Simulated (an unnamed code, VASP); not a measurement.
## ZrSe2 (1T-ZrSe2 bilayer, AA): VASP beside the unnamed code

Wanted: the spread between two codes on one cell, functional and k mesh. Of the first pair: The structure shown is the start of the unnamed-code relaxation below; VASP solves that cell, so the two are compared at the walk's first step.

Main program and level: unnamed code; plane waves, with VASP 6.6.1 beside it; PBE with D3(BJ).

### 1. The structure

The cell holds 6 atoms: 4 Se and 2 Zr. Its edges and angles: a = 3.800 Å, b = 3.800 Å, c = 51.027 Å, α = 90.0°, β = 90.0°, γ = 120.0°. Vacuum lies along c.

### 2. The unnamed code: relaxation, PBE with D3(BJ)

The unnamed code runs on its default PAW (the set named soft_2) files.

The two programs are compared at the cell with which this relaxation starts, whose forces are those of its first step.

Contents of input.yaml:

```yaml
crystal:
  lattice:
    - [3.8, 0.0, 0.0]
    - [-1.9, 3.2908965344, 0.0]
    - [0.0, 0.0, 51.026692331]
  atoms:
    - { symbol: Se, position: [0.6666666667, 0.3333333333, 0.4017505165] }
    - { symbol: Zr, position: [0.0, 0.0, 0.4356871289] }
    - { symbol: Se, position: [0.3333333333, 0.6666666667, 0.4696237414] }
    - { symbol: Se, position: [0.6666666667, 0.3333333333, 0.5303762586] }
    - { symbol: Zr, position: [0.0, 0.0, 0.5643128711] }
    - { symbol: Se, position: [0.3333333333, 0.6666666667, 0.5982494835] }
  periodic: [true, true, false]
kpoints:
  mp_grid: { grid: [12, 12, 1] }
hamiltonian:
  xc: pbe
  dispersion: d3bj
scf:
  occupations: { method: fermi_dirac, width: 0.05 }
  convergence: { dr2_threshold: 1.0e-09 }
relax:
  f_tol: 0.004
  max_steps: 90
  cell: {}
output:
  write_potential: true
  write_density: true
  volumetric_format: npy
```

The run is started by

```sh
dft run input.yaml --threads 4 --pin off --max-ram 16384MiB --backend cpu --events-out ev --progress --plain --runs-dir out
```

Numbers of over 12 decimals in the logs are rounded to 6 here.

Output:

```text
Warning: relax.cell: scf.convergence.dr2_threshold = 1e-9 eV is looser than the 1.4960041513e-10 eV advised for a relaxation that steers and ends on the stress (1e-10 eV for each atom of the cell: 6, times the square of relax.cell.stress_2d_tol = 0.05 N/m over 20.0 Å (the atoms' height at the walk's start and 5 Å past either face), 2.497e-2 GPa, over a crystal's default 0.05). What an SCF threshold leaves in a stress goes as its square root, and in the free energy as the threshold itself, and one threshold admits the most on a small cell: [figures from the program's tests cut] Set scf.convergence.dr2_threshold to 1.4960041513e-10 eV or tighter. [rest of the remark cut]
Engine: dft, aarch64-unknown-linux-gnu
Pseudopotentials: kind: paw
Pseudopotential: Se, paw, valence charge 16, recommended cutoff 420 eV (normal), Se.paw
Pseudopotential: Zr, paw, valence charge 12, recommended cutoff 420 eV (normal), Zr.paw
Functional definition: PBE
  parameter kappa = 0.804
  parameter beta = 0.066725
  exchange = pbe_x(kappa = kappa, mu = beta*pi^2/3)
  correlation = pbe_c(beta = beta)
Crystal: 6 atoms, lattice volume = 638.110 Å³
Basis set: ecut = 420 eV, 12483 PW (Γ), exchange–correlation on 54×54×720 points (8 copies of the dense FFT grid, shifted against one another)
Bands: 53, of which v1, the nominal top of the filled ones, is band 44 counted from 1 (43 counted from 0)
Symmetry: 12 space group operations
Space group: P-3m1 (ITA 164), of the structure as read, at distance tolerance 8.6e-5 Å
k-points: 19 of 144
Non-local potential: Se, projectors of the file, l = 0: 2, l = 1: 2, l = 2: 3, l = 3: 1
Non-local potential: Zr, projectors of the file, l = 0: 3, l = 1: 2, l = 2: 2, l = 3: 2
PAW form: soft (Blöchl's): semilocal exchange-correlation on the pseudo side does not see the compensation charge
PAW one-centre angular grid: Se, 590 points (default); XC on 64 Gauss nodes
PAW one-centre angular grid: Zr, 590 points (default); XC on 64 Gauss nodes
Initial density: superposition of atomic densities (neutral atoms: chi_scale 0, normalization atom), corrected by the library's trained network
Initial wavefunctions: pseudopotential atomic-orbital guess
Functional: x = pbe(κ = 0.804, μ = 0.219515), c = pbe(β = 0.066725)
SCF iter   1: F=—  HF=-30253.556606 eV  |F-HF|=—  |Δ(HF+E_count)|=         —  Δρ=6.35e-4  dr2=7.56e-3  ethr=1.77e-3  ⟨swp⟩=11.2  Hψ=4567  notcnv=0  defer=11
preconditioner: auto → LDOS  [metal: Δε(μ)=0.082 eV  Ē_g=7.190 eV  σ=0.050 eV  W_gap=0.36  n_scr=72 (ndim 8)  ℏωp=8.3 eV  f_vac=0.735  D(μ)=0.52/eV (n_scr^D=6)  β→1.0]
SCF iter   2: F=—  HF=-30253.563567 eV  |F-HF|=—  |Δ(HF+E_count)|=   6.96e-3  Δρ=9.54e-4  dr2=6.40e-2  ethr=8.59e-6  ⟨swp⟩=4.0  Hψ=2695  notcnv=0  defer=43
SCF iter   3: F=—  HF=-30253.556789 eV  |F-HF|=—  |Δ(HF+E_count)|=   6.78e-3  Δρ=2.56e-4  dr2=2.07e-3  ethr=8.59e-6  ⟨swp⟩=3.2  Hψ=1709  notcnv=0  defer=43
SCF iter   4: F=—  HF=-30253.556572 eV  |F-HF|=—  |Δ(HF+E_count)|=   2.17e-4  Δρ=6.50e-5  dr2=6.88e-5  ethr=2.35e-6  ⟨swp⟩=2.5  Hψ=1305  notcnv=0  defer=43
SCF iter   5: F=—  HF=-30253.556534 eV  |F-HF|=—  |Δ(HF+E_count)|=   3.80e-5  Δρ=3.79e-5  dr2=3.93e-5  ethr=7.82e-8  ⟨swp⟩=3.1  Hψ=1668  notcnv=0  defer=43
SCF iter   6: F=—  HF=-30253.556533 eV  |F-HF|=—  |Δ(HF+E_count)|=   1.03e-6  Δρ=1.13e-5  dr2=2.17e-6  ethr=4.47e-8  ⟨swp⟩=2.8  Hψ=1346  notcnv=0  defer=43
SCF iter   7: F=—  HF=-30253.556584 eV  |F-HF|=—  |Δ(HF+E_count)|=   5.17e-5  Δρ=3.63e-6  dr2=2.16e-7  ethr=2.47e-9  ⟨swp⟩=2.8  Hψ=1463  notcnv=0  defer=39
SCF iter   8: F=—  HF=-30253.556584 eV  |F-HF|=—  |Δ(HF+E_count)|=   5.57e-8  Δρ=7.07e-7  dr2=3.41e-9  ethr=2.46e-10  ⟨swp⟩=3.1  Hψ=1613  notcnv=0  defer=39
SCF iter   9: F=-30253.556584 eV  HF=-30253.556584 eV  |F-HF|=5.82e-9  |Δ(HF+E_count)|=   1.39e-8  Δρ=2.35e-7  dr2=2.63e-10  ethr=1.14e-12  ⟨swp⟩=11.5  Hψ=7110  notcnv=0
SCF 1 converged in 9 iterations: F = -30253.556584 eV  dr2 = 2.63e-10
  greatest PAW one-centre occupation: 1.000 electrons in one spin orbital (limit 2), on the Se atom at site 3 (counted from 0), in its partial waves of l = 2
relax step   1: F+E_penalty+E_count = -30253.55658443 eV  Δ(F+E_penalty+E_count) = +0.000e0 eV  max|allowed force component| = 1.419e0 eV/Å  Δτ_max = 0.0000 Å  P = -7.734 N/m  Ω = 638.110 Å³  fix = [c, alpha, beta]  reactions: c -0.000 N/m  (9 SCF iters, accepted)
[...]
relax step   7: F+E_penalty+E_count = -30254.07420623 eV  Δ(F+E_penalty+E_count) = -3.317e-5 eV  max|allowed force component| = 4.719e-4 eV/Å  Δτ_max = 0.0058 Å  P = +0.000 N/m  Ω = 619.744 Å³  energy of the carried Pulay correction = +3.763e-4 eV  fix = [c, alpha, beta]  reactions: c +0.000 N/m  (8 SCF iters, accepted)
[...]
relax step   8: F+E_penalty+E_count = -30254.07377793 eV  Δ(F+E_penalty+E_count) = +4.283e-4 eV  max|allowed force component| = 4.256e-4 eV/Å  Δτ_max = 0.0000 Å  P = +0.002 N/m  Ω = 619.744 Å³  fix = [c, alpha, beta]  reactions: c +0.000 N/m  stress off target by 2.01e-3 N/m on what of the cell is left free  SCF on the basis re-selected at this cell (its energy is not comparable with the rows above)  (5 SCF iters)
basis re-selected at this cell: Δ(F+E_penalty+E_count) = +4.283e-4 eV, ΔP = +0.002 N/m vs the last step (what re-selecting the basis moved, of the pressure what is left beyond the Pulay correction that the steps carried, after the strain that the cell walked since its last selection, with what the two solves' SCF thresholds leave and, on support functions, any second-order correction that the steps lacked; it is no m [...]
SCF converged after 5 iterations
Free energy (F): -30254.073778 eV
Harris-Foulkes:  -30254.073778 eV  (|F-HF|=4.07e-10)
Internal energy: -30254.072437 eV  (E = F + TS)
E sigma→0 (E₀):  -30254.073107 eV
Entropy (-TS):   -0.001341 eV (-0.223 meV/atom)
Fermi energy:    -5.380976 eV
--- Per-component energies (eV) ---
  E_band       = -3047.857779
  E_kinetic    = 1141.395398
  E_local      = -524438.323777  (includes V_loc(G=0)·N_el)
  E_nonlocal   = -2228.064453
  E_hartree    = 261267.783470
  E_xc         = -742.720051
  E_vxc        = -777.745900  (∫ρ·V_xc dr)
  E_paw        = -13550.580848  (= ΣΔE_a)
  E_vpaw       = 719.321208  (= ΣTr[D̂ρ^β])
  E_aug_tail   = -0.002320  (compensation charges beyond the density's cutoff)
  E_ewald      = 248298.454073
  E_disp       = -2.013929  (pairwise vdW)
  E_smearing   = -0.001341  (= −TS)
  E_closure    = -0.000000  (closes the sum)
  Σ components = -30254.073778   (vs F -30254.073778, Δ=0.00e0)
--- Forces (eV/Å), atoms counted from 1 ---
  atom   1  Se    -0.00000000    -0.00000000     0.00008051
  atom   2  Zr    -0.00000000     0.00000000    -0.00042559
  atom   3  Se     0.00000000     0.00000000    -0.00034719
  atom   4  Se     0.00000000    -0.00000000     0.00034719
  atom   5  Zr     0.00000000    -0.00000000     0.00042559
  atom   6  Se    -0.00000000     0.00000000    -0.00008051
  max |Σ_I F_I| component: 9.25e-18 eV/Å
--- 2D stress c σ (N/m, compression-positive) ---
        0.002006      -0.000000       0.000000
        0.000000       0.002006       0.000000
        0.000000       0.000000       0.000000
  P = ½ c Tr σ = 0.0020 N/m
--- Band table (eV; the first three rows and the last of 19) ---
  k-point 0: bands = [... 40 lower, -5.6181, -5.6181, -5.4892, -5.4892, -4.4296, -4.4296, -4.4102, -4.4102, ... 5 higher]
  k-point 1: bands = [... 40 lower, -6.0883, -5.9719, -5.8856, -5.7464, -4.3653, -4.3494, -4.1458, -4.1230, ... 5 higher]
  k-point 2: bands = [... 40 lower, -6.5831, -6.3064, -6.1540, -5.9888, -4.5079, -4.4867, -3.6767, -3.6538, ... 5 higher]
  k-point 18: bands = [... 40 lower, -7.8203, -7.6480, -7.6480, -7.4182, -3.6163, -3.5870, -3.2640, -3.2640, ... 5 higher]
  the weakly bound empty levels are not read free of the cell's end (no_gap_told)
--- Relaxed structure (7 steps of the walk, 6 accepted, 1 SCFs on fresh bases) ---
  F+E_penalty+E_count = -30254.07377793 eV   max|allowed force component| = 4.256e-4 eV/Å   (the final SCF, on the basis selected at the relaxed cell)
  cell:  # Å, volume = 619.7444 Å³
    - [3.744918, 0.0, 0]
    - [-1.872459, 3.243194, 0]
    - [0, 0, 51.026692331]
  atoms:
    - { symbol: Se, position: [0.666667, 0.333333, 0.409369] }
    - { symbol: Zr, position: [8.625748693167782e-18, 0, 0.440698] }
    - { symbol: Se, position: [0.333333, 0.666667, 0.471950] }
    - { symbol: Se, position: [0.666667, 0.333333, 0.528050] }
    - { symbol: Zr, position: [-8.62574869316778e-18, 0, 0.559302] }
    - { symbol: Se, position: [0.333333, 0.666667, 0.590631] }
```

Elapsed: 84 s, on 4 threads of Arm Neoverse V1, shared host; peak memory 1.5 GiB.

The column dr2 measures how far the density is from self-consistency, as an energy; F and HF (Harris–Foulkes) agree once it is small.

### 3. VASP: single point, PBE with D3(BJ), start cell, pair 1

The same cell, functional, mesh and smearing now go to VASP, with its own data sets.

Lines of VASP's logs that name or quote its potential files are left out.

Contents of INCAR:

```
SYSTEM = ZrSe2
PREC = Accurate
ENCUT = 400
EDIFF = 1E-06
NELM = 120
ISMEAR = -1
SIGMA = 0.05
LREAL = .FALSE.
ALGO = Normal
GGA = PE
IVDW = 12
NBANDS = 30
LASPH = .TRUE.
LORBIT = 11
LWAVE = .FALSE.
LCHARG = .FALSE.
ISIF = 2
LDIPOL = .TRUE.
IDIPOL = 3
DIPOL = 0.5 0.5 0.5
LVHAR = .TRUE.
GGA_COMPAT = .FALSE.
EFERMI = MIDGAP
NELMDL = -8
KPAR = 2
```

Contents of POSCAR:

```
ZrSe2
1.0
    3.8000000000      0.0000000000      0.0000000000
   -1.9000000000      3.2908970000      0.0000000000
    0.0000000000      0.0000000000     51.0266920000
Se Zr
4 2
Direct
    0.6666667173      0.3333334346      0.4017505191
    0.3333332827      0.6666665654      0.4696237412
    0.6666667173      0.3333334346      0.5303762588
    0.3333332827      0.6666665654      0.5982494809
    0.0000000000      0.0000000000      0.4356871302
    0.0000000000      0.0000000000      0.5643128698
```

Contents of KPOINTS:

```
Automatic mesh
0
Gamma
12 12 1
0 0 0
```

PAW data sets: Se and Zr_sv (PBE family, release 64).

The run is started by

```sh
mpirun -np 2 vasp_std
```

Output:

```text
[banner, memory and clock lines left out]
running    2 mpi-ranks, on    1 nodes
 distrk:  each k-point on    1 cores,    2 groups
 distr:  one band on    1 cores,    1 groups

 POSCAR found type information on POSCAR SeZr
 POSCAR found :  2 types and       6 ions
 LDA part: xc-table for (Slater+PW92), standard interpolation
|                                                                             |
|           W    W    AA    RRRRR   N    N  II  N    N   GGGG   !!!           |
|           W    W   A  A   R    R  NN   N  II  NN   N  G    G  !!!           |
|           W    W  A    A  R    R  N N  N  II  N N  N  G       !!!           |
|           W WW W  AAAAAA  RRRRR   N  N N  II  N  N N  G  GGG   !            |
|           WW  WW  A    A  R   R   N   NN  II  N   NN  G    G                |
|           W    W  A    A  R    R  N    N  II  N    N   GGGG   !!!           |
|                                                                             |
|     One of the lattice vectors is very long (>50 A), but AMIN is rather     |
|     large. This can spoil convergence since charge sloshing might occur     |
|     along the long lattice vector. If problems with convergence are         |
|     observed, try to decrease AMIN to a smaller value (e.g. 0.01).          |
|     Note: This warning only applies if the self-consistency cycle is        |
|     used.                                                                   |
|                                                                             |

 POSCAR, INCAR and KPOINTS ok, starting setup
 FFT: planning ... GRIDC
 FFT: planning ... GRID_SOFT
 FFT: planning ... GRID
 WAVECAR not read
 entering main loop
       N       E                     dE             d eps       ncg     rms          rms(c)
DAV:   1     0.385002943368E+03    0.38500E+03   -0.17099E+04  1444   0.964E+02
DAV:   2     0.104498398842E+02   -0.37455E+03   -0.36712E+03  1646   0.251E+02
DAV:   3    -0.382683122300E+02   -0.48718E+02   -0.48359E+02  1548   0.862E+01
DAV:   4    -0.424753594775E+02   -0.42070E+01   -0.41950E+01  1954   0.207E+01
DAV:   5    -0.425640923754E+02   -0.88733E-01   -0.88653E-01  1586   0.304E+00
DAV:   6    -0.425659443359E+02   -0.18520E-02   -0.18513E-02  1686   0.478E-01
DAV:   7    -0.425660043819E+02   -0.60046E-04   -0.60040E-04  1640   0.784E-02
DAV:   8    -0.425660082089E+02   -0.38270E-05   -0.38269E-05  1710   0.175E-02    0.153E+01
DAV:   9    -0.389382461623E+02    0.36278E+01   -0.16258E+01  1272   0.163E+01    0.646E+00
DAV:  10    -0.387949515626E+02    0.14329E+00   -0.18982E+00  1530   0.562E+00    0.260E+00
DAV:  11    -0.387897639066E+02    0.51877E-02   -0.27388E-01  1616   0.233E+00    0.101E+00
DAV:  12    -0.387909736047E+02   -0.12097E-02   -0.20572E-02  1460   0.887E-01    0.335E-01
DAV:  13    -0.387904631306E+02    0.51047E-03   -0.36723E-03  1680   0.369E-01    0.803E-02
DAV:  14    -0.387902074152E+02    0.25572E-03   -0.75739E-04  1474   0.149E-01    0.360E-02
[...]
DAV:  20    -0.387904489933E+02   -0.30773E-04   -0.14874E-06   914   0.472E-03    0.156E-03
DAV:  21    -0.387905030388E+02   -0.54046E-04   -0.17597E-06   960   0.358E-03    0.849E-04
DAV:  22    -0.387905156812E+02   -0.12642E-04   -0.31704E-07   798   0.173E-03    0.668E-04
DAV:  23    -0.387905271234E+02   -0.11442E-04   -0.14976E-07   704   0.132E-03    0.350E-04
DAV:  24    -0.387905380035E+02   -0.10880E-04   -0.32116E-07   758   0.130E-03    0.201E-04
DAV:  25    -0.387905412172E+02   -0.32137E-05   -0.92791E-08   684   0.810E-04    0.157E-04
DAV:  26    -0.387905434605E+02   -0.22434E-05   -0.92217E-08   694   0.624E-04    0.112E-04
DAV:  27    -0.387905438147E+02   -0.35411E-06   -0.13542E-08   582   0.367E-04
   1 F= -.40628848E+02 E0= -.40626467E+02  d E =-.476327E-02
```

[end of part 1 of 2]

[Lines on the potential files, build, host, timing and source positions are cut from VASP's logs without a mark.]

[Logs are printed without paths, hosts, clocks, repeated set-up lines and the standing remarks that a program may print on its own settings, such as how far it seeks lower states.]

[Hosts, paths, dates, database ids (printed as entryN), source tags and the programs' standing remarks are cut or masked in the printed files.]

[VASP runs that did not converge can be left out without a line of their own.]
